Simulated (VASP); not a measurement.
Take YN (rock salt), without spin-orbit terms, in VASP with PAW potentials, and its band gap. mBJ is a potential without an energy functional, so only the levels count.

Problem. One run gives 0.17 eV. Which level is it?
(A) RPBE (own cell)
(B) mBJ (TB09) (PBE cell)
(C) rev-vdW-DF2 (own cell)
(D) r2SCAN (own cell)

Solution. C, rev-vdW-DF2 (own cell).  The others give 0.29 (RPBE (own cell)), 1.13 (mBJ (TB09) (PBE cell)), 0.60 (r2SCAN (own cell)).

Only levels that ran to the end are used. Left out are those held back, those with too coarse a band path, GW runs whose mesh misses a band edge, hybrids' fits of cells that aren't cubic and levels without matching references; a question may draw on a part of the rest.

The compound is YN in the rock salt structure.
